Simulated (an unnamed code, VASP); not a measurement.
# WS2: VASP beside the unnamed code, part 2 of 2

Wanted: the spread between two codes on one cell, functional and k mesh. The cell is taken from a series of runs on this material, whose earlier steps may have relaxed, scaled, displaced or heated it; both programs get it as it stands.

VASP 6.6.1 and the unnamed code.

So far: Starting point; VASP: single point, HSE06.

## 3. The unnamed code: single point, HSE06

Level of this step: the unnamed code beside VASP: Kohn-Sham DFT, plane waves, HSE06 (unnamed code).

The unnamed code runs on its default PAW (the set named soft_2) files.

The same cell, functional and mesh now go to the unnamed code, which takes its cutoff from its data sets.

Contents of input.yaml:

```yaml
crystal:
  lattice:
    - [3.1876840329, 0.0, 0.0]
    - [-1.5938420165, 2.7192061215, 0.0]
    - [0.0, 0.0, 29.5]
  atoms:
    - { symbol: W, position: [0.3327589141, 0.6655178281, 0.5] }
    - { symbol: S, position: [0.6669538763, 0.3339077526, 0.553550744] }
    - { symbol: S, position: [0.6669538763, 0.3339077526, 0.446449256] }
  periodic: [true, true, false]
kpoints:
  mp_grid: { grid: [6, 6, 1] }
  band_path:
    path: [[0.0, 0.0, 0.0], [0.5, 0.0, 0.0], [0.3333333333, 0.3333333333, 0.0]]
    npoints: 1
hamiltonian:
  xc: hse06
scf:
  occupations: { method: fixed }
  n_extra_bands: 5
output:
  eigenvalues: true
  write_density: true
  write_potential: true
  elf: true
  volumetric_format: npy
```

The run is started by

```sh
$ dft run input.yaml --threads 3 --pin off --max-ram 92160MiB --backend cuda --devices 1 --max-vram 13GiB --events-out ev --progress --plain --runs-dir out
```

Numbers of over 12 decimals in the logs are rounded to 6 here.

The program printed:

```text
scf.n_extra_bands = 5 over 13 filled bands (N_el = 26.0): the run solves 18 bands
GPUs: using 1 of 1 available (devices: 1).
Engine: dft, x86_64-unknown-linux-gnu
Pseudopotentials: kind: paw
Pseudopotential: W, paw, valence charge 14, recommended cutoff 420 eV (normal), W.paw
Pseudopotential: S, paw, valence charge 6, recommended cutoff 420 eV (normal), S.paw
Functional definition: HSE06
  parameter a = 0.25
  parameter omega = 0.11/bohr
  exchange = pbe_x - a*pbe_x_sr(omega) + a*exact_x_sr(omega)
  correlation = pbe_c
davidson cushion auto → on  (no smearing: the cushion is to keep the highest requested band from converging to the state above it; pin scf.eigensolver.cushion to override)
device memory: the entry about to start is reckoned to put 1.2 GiB on a device that reports 34.9 GiB free (of which the cap on the GPU budget leaves the run 13.0 GiB)
GPU FFT provider: cuFFT
GPU libraries: cuBLAS 13.8.2, cuFFT 12.4.0, cuSOLVER 12.3.4
Crystal: 3 atoms, lattice volume = 255.705 Å³
Basis set: ecut = 420 eV, 4999 PW (Γ)
Bands: 18, of which v1, the nominal top of the filled ones, is band 13 counted from 1 (12 counted from 0)
Symmetry: 4 space group operations
Space group: Amm2 (ITA 38), of the structure as read, at distance tolerance 6.3e-5 Å
k-points: 13 of 36 (time reversal used)
Non-local potential: W, projectors of the file, l = 0: 3, l = 1: 2, l = 2: 2, l = 3: 1
Non-local potential: S, projectors of the file, l = 0: 2, l = 1: 2, l = 2: 2
PAW form: soft (Blöchl's): semilocal exchange-correlation on the pseudo side does not see the compensation charge
PAW frozen core: W, regenerated for the run's functional, and the local potential with it (the file was generated under x = pbe(κ = 0.804, μ = 0.219515), c = pbe(β = 0.066725))
PAW frozen core: S, regenerated for the run's functional, and the local potential with it (the file was generated under x = pbe(κ = 0.804, μ = 0.219515), c = pbe(β = 0.066725))
PAW one-centre angular grid: W, 590 points (default); XC on 64 Gauss nodes
PAW one-centre angular grid: S, 110 points (default); XC on 64 Gauss nodes
Initial density: superposition of atomic densities (neutral atoms: chi_scale 0, normalization atom), corrected by the library's trained network
Initial wavefunctions: pseudopotential atomic-orbital guess
GPU buffer pool allocated for 115200 grid points (all kernels)
GPU transforms: local potential and band sums: pruned to the plane-wave sphere, on 24×24×200
Functional: x = pbe(κ = 0.804, μ = 0.219515), c = pbe(β = 0.066725), warm-up for x = pbe(κ = 0.804, μ = 0.219515) + 0.25 (exact − pbe) at short range (hse, ω = 0.207870 Å⁻¹), c = pbe(β = 0.066725); HSE06 as pw.x's `hse` composes it (authors' and Libxc's form: `xc: wpbeh`)
SCF iter   1: F=—  HF=-12191.414151 eV  |F-HF|=—  |Δ(HF+E_count)|=         —  Δρ=2.69e-3  dr2=9.03e-3  ethr=1.77e-3  ⟨swp⟩=10.8  Hψ=1250  notcnv=0
preconditioner: auto → none  [insulator: Δε(μ)=1.942 eV  Ē_g=9.333 eV  n_scr=16 (ndim 8)  ℏωp=9.9 eV  f_vac=0.760]
SCF iter   2: F=—  HF=-12191.419101 eV  |F-HF|=—  |Δ(HF+E_count)|=   4.95e-3  Δρ=1.22e-3  dr2=1.36e-3  ethr=3.47e-5  ⟨swp⟩=5.4  Hψ=809  notcnv=0  defer=3
SCF iter   3: F=—  HF=-12191.422455 eV  |F-HF|=—  |Δ(HF+E_count)|=   3.35e-3  Δρ=6.72e-4  dr2=3.45e-3  ethr=5.24e-6  ⟨swp⟩=5.1  Hψ=776  notcnv=0  defer=6  recentre
SCF iter   4: F=-12191.422001 eV  HF=-12191.422030 eV  |F-HF|=2.85e-5  |Δ(HF+E_count)|=   4.25e-4  Δρ=3.13e-4  dr2=2.86e-4  ethr=5.24e-6  ⟨swp⟩=4.1  Hψ=643  notcnv=0  defer=3
SCF 1 stopped early in 4 iterations: F = -12191.422001 eV  dr2 = 2.86e-4
  greatest PAW one-centre occupation: 0.999 electrons in one spin orbital (limit 2), on the W atom at site 0 (counted from 0), in its partial waves of l = 0
device memory: the entry about to start is reckoned to put 1.9 GiB (of the 2.0 GiB reckoned in all, the device holds 0.1 GiB already) on a device that reports 37.3 GiB free (of which the cap on the GPU budget leaves the run 12.9 GiB)
GPU FFT provider: cuFFT
GPU libraries: cuBLAS 13.8.2, cuFFT 12.4.0, cuSOLVER 12.3.4
Initial density: handed on by an earlier stage of this run
Initial wavefunctions: those handed on with the density
GPU buffer pool allocated for 115200 grid points (all kernels)
GPU transforms: local potential and band sums: pruned to the plane-wave sphere, on 24×24×200
Functional: x = pbe(κ = 0.804, μ = 0.219515) + 0.25 (exact − pbe) at short range (hse, ω = 0.207870 Å⁻¹), c = pbe(β = 0.066725); HSE06 as pw.x's `hse` composes it (authors' and Libxc's form: `xc: wpbeh`)
Exchange kernel: α = 0.2500, screened, ω = 0.2079 Å⁻¹, Wigner–Seitz truncation, v(0) = 1044.3368 eV·Å³, q-mesh 6×6×1, nearest image of the exchange supercell L = 18.91 Å, pair-density grid 15×15×135, without the augmentation charges, whose exchange is taken in its separable form by FFT convolution over the k-point mesh (sized by the pseudopotential files, 20×20×200 at the most), smooth part of the exact exchange by density-matrix convolution in up to 5.45 GiB of GPU memory as planned if the GPU has room (build and FFT work areas not counted)
Frozen-core exchange: fock
SCF iter   1: F=—  HF=-12193.463095 eV  |F-HF|=—  |Δ(HF+E_count)|=         —  Δρ=3.40e-3  dr2=5.74e-2  ethr=1.10e-5  ⟨swp⟩=10.4  Hψ=1167  notcnv=0
preconditioner: auto → none  [insulator: Δε(μ)=2.441 eV  Ē_g=10.802 eV  n_scr=16 (ndim 8)  ℏωp=9.9 eV  f_vac=0.762]
SCF iter   2: F=—  HF=-12193.467209 eV  |F-HF|=—  |Δ(HF+E_count)|=   4.11e-3  Δρ=3.25e-3  dr2=1.04e-1  ethr=1.10e-5  ⟨swp⟩=5.0  Hψ=962  notcnv=0
SCF iter   3: F=—  HF=-12193.449470 eV  |F-HF|=—  |Δ(HF+E_count)|=   1.77e-2  Δρ=9.26e-4  dr2=2.53e-3  ethr=1.10e-5  ⟨swp⟩=4.8  Hψ=851  notcnv=0
SCF iter   4: F=—  HF=-12193.454454 eV  |F-HF|=—  |Δ(HF+E_count)|=   4.98e-3  Δρ=4.36e-4  dr2=3.14e-4  ethr=7.72e-6  ⟨swp⟩=4.0  Hψ=690  notcnv=0  defer=2
iter 5 solved again at ethr=8.51e-8 eV; its pass at ethr=1.11e-6 eV (dr2=2.21e-5 eV) is discarded
SCF iter   5: F=—  HF=-12193.454359 eV  |F-HF|=—  |Δ(HF+E_count)|=   9.43e-5  Δρ=1.46e-4  dr2=4.55e-5  ethr=8.51e-8  ⟨swp⟩=3.8  Hψ=1210  notcnv=0  defer=3
SCF iter   6: F=—  HF=-12193.454499 eV  |F-HF|=—  |Δ(HF+E_count)|=   1.40e-4  Δρ=9.31e-5  dr2=4.87e-5  ethr=8.51e-8  ⟨swp⟩=5.4  Hψ=750  notcnv=0  defer=7
SCF iter   7: F=-12193.454489 eV  HF=-12193.454489 eV  |F-HF|=1.39e-7  |Δ(HF+E_count)|=   9.62e-6  Δρ=5.25e-6  dr2=1.81e-6  ethr=8.51e-8  ⟨swp⟩=3.1  Hψ=634  notcnv=0
SCF 2 stopped early in 7 iterations: F = -12193.454489 eV  dr2 = 1.81e-6
hybrid outer 1: dexx = +6.557e-3 eV, tail = 7.92e-6 eV
GPU FFT provider: cuFFT
GPU libraries: cuBLAS 13.8.2, cuFFT 12.4.0, cuSOLVER 12.3.4
GPU buffer pool allocated for 115200 grid points (all kernels)
GPU transforms: local potential and band sums: pruned to the plane-wave sphere, on 24×24×200
Exchange kernel: α = 0.2500, screened, ω = 0.2079 Å⁻¹, Wigner–Seitz truncation, v(0) = 1044.3368 eV·Å³, q-mesh 6×6×1, nearest image of the exchange supercell L = 18.91 Å, pair-density grid 15×15×135, without the augmentation charges, whose exchange is taken in its separable form by FFT convolution over the k-point mesh (sized by the pseudopotential files, 20×20×200 at the most), smooth part of the exact exchange by density-matrix convolution in up to 5.45 GiB of GPU memory as planned if the GPU has room (build and FFT work areas not counted)
Frozen-core exchange: fock
SCF iter   1: F=—  HF=-12193.454467 eV  |F-HF|=—  |Δ(HF+E_count)|=         —  Δρ=2.28e-5  dr2=1.17e-6  ethr=1.52e-7  ⟨swp⟩=4.6  Hψ=629  notcnv=0
preconditioner: auto → none  [insulator: Δε(μ)=2.416 eV  Ē_g=10.767 eV  n_scr=16 (ndim 8)  ℏωp=9.9 eV  f_vac=0.763]
iter 2 solved again at ethr=1.82e-10 eV; its pass at ethr=4.15e-9 eV (dr2=4.74e-8 eV) is discarded
SCF iter   2: F=-12193.454466 eV  HF=-12193.454466 eV  |F-HF|=2.76e-8  |Δ(HF+E_count)|=   3.16e-7  Δρ=7.28e-6  dr2=6.33e-8  ethr=1.82e-10  ⟨swp⟩=4.4  Hψ=1311  notcnv=0  defer=5
SCF 3 converged in 2 iterations: F = -12193.454466 eV  dr2 = 6.33e-8
  greatest PAW one-centre occupation: 0.998 electrons in one spin orbital (limit 2), on the W atom at site 0 (counted from 0), in its partial waves of l = 0
hybrid outer 2: dexx = +1.441e-7 eV, tail = 1.39e-7 eV, Δε = 2.46e-3 eV (about 3.33e-4 eV left of the loop's levels)
device memory: the entry about to start is reckoned to put 0.8 GiB on a device that reports 38.0 GiB free (of which the cap on the GPU budget leaves the run 13.0 GiB)
NSCF: frozen V_eff on 3 k-points
WARN: The output density's exchange-correlation potential varies sharply where the density is thin. Do not read a vacuum level from v_tot or v_xc, or from such a field of the output density. On a cell that repeats whose density bears no net charge and no dipole along the vacuum's axis use v_es (v_loc + v_h of the components); under efield.dipole_correction with no amplitude use v_es + v_field, which holds any externa [...]
hybrid SCF converged: 2 outer / 9 inner (+4 warm-up), last move |dexx| = 1.44e-7 eV, tail = 1.39e-7 eV
Stability not checked: this state was not tested for a lower state beside it, because the functional holds exact exchange (a hybrid, or Hartree-Fock), whose exchange loop this test does not read (fock_operator; see scf.lower_state_search)
Free energy (F): -12193.454466 eV
Frozen-core exchange: fock
Harris-Foulkes:  -12193.454466 eV  (|F-HF|=2.76e-8)
Internal energy: -12193.454466 eV  (E = F + TS)
E sigma→0 (E₀):  -12193.454466 eV
Fermi energy:    -6.089930 eV
--- Per-component energies (eV) ---
  E_band       = -667.447203
  E_kinetic    = 663.380781
  E_local      = -43445.395449  (includes V_loc(G=0)·N_el)
  E_nonlocal   = 57.833003
  E_hartree    = 21323.960926
  E_xc         = -368.650040
  E_vxc        = -330.515292  (∫ρ·V_xc dr)
  E_exx        = -63.245282  (= α·E_x^exact, valence–valence)
  E_paw        = -9793.681248  (= ΣΔE_a)
  E_vpaw       = -134.177036  (= ΣTr[D̂ρ^β])
  E_aug_tail   = -0.000060  (compensation charges beyond the density's cutoff)
  E_ewald      = 19435.452438
  E_core_change = -3.109535  (= ΣΔE_core)
  E_smearing   = -0.000000  (= −TS)
  E_closure    = 0.000000  (closes the sum)
  Σ components = -12193.454466   (vs F -12193.454466, Δ=-1.82e-12)
--- Band table (eV; the first three rows and the last of 13) ---
  k-point 0: bands = [... 9 lower, -8.6645, -7.9236, -7.8089, -6.2597, -2.4820, -2.4300, -2.3836, -2.2588, ... 1 higher]
  k-point 1: bands = [... 9 lower, -8.9213, -8.6356, -7.7848, -6.5803, -3.0761, -2.7976, -2.5230, -1.6808, ... 1 higher]
  k-point 2: bands = [... 9 lower, -9.6548, -8.4128, -8.0244, -7.4748, -2.8755, -2.8725, -1.6763, -0.7317, ... 1 higher]
  k-point 12: bands = [... 9 lower, -10.0733, -9.3118, -8.5355, -6.7677, -2.9235, -2.0813, -1.5981, -0.2889, ... 1 higher]
  the weakly bound empty levels are not read free of the cell's end (exact_exchange)
```

It took 16 s on 1 × NVIDIA H100 80GB HBM3 (shared by up to 6 runs) with 3 threads of AMD EPYC 7R13 (Zen 3), shared host; peak memory 1.5 GiB.

The column dr2 measures how far the density is from self-consistency, as an energy; F and HF (Harris–Foulkes) agree once it is small.

## 4. Side by side

Known differences besides the potentials themselves: exact exchange at q = 0 is treated differently, which shows on coarse meshes; VASP keeps PBE cores, the unnamed code makes them for the functional; fixed occupations in the unnamed code, narrow Gaussian smearing in VASP; the unnamed code cuts the interaction across the vacuum, VASP repeats the sheet with a dipole correction (LDIPOL); the data sets hold 26 valence electrons in the unnamed code (on its default PAW (the set named soft_2) files) and 18 in VASP; the cutoff is 420 eV in the unnamed code and 400 eV in VASP; VASP takes a coarser grid for exact exchange (PRECFOCK = Fast). Total energies have different zeros and are not compared.

Both answers:

```
              quantity  unnamed  VASP  difference
gap on the k mesh (eV)   2.416  2.398      +0.018
```

A gap on the mesh is an upper bound, since the band edges may lie between its points; neither run holds spin-orbit coupling, which can move the band edges of a compound of W. Where the cell holds vacuum, a pressure given here is an average over it and none of the material.

## 5. Summary of results

```
difference in gap on the k mesh (single point, HSE06) : 0.018 eV
```

**Reading.** The difference in gap on the k mesh is 0.018 eV (single point, HSE06), within the 0.08 eV picked in this series as the mark of a large difference. The data sets hold unlike numbers of valence electrons (26 in the unnamed code and 18 in VASP), so part of the differences may come from the potentials. Such differences can come from data sets, numerical settings and the points named under the comparisons, not from the functional's error against experiment.

[Lines on the potential files, build, host, timing and source positions are cut from VASP's logs without a mark.]

[Logs are printed without paths, hosts, clocks, repeated set-up lines and the standing remarks that a program may print on its own settings, such as how far it seeks lower states.]

[Hosts, paths, dates, database ids (printed as entryN), source tags and the programs' standing remarks are cut or masked in the printed files.]

[VASP runs that did not converge can be left out without a line of their own.]
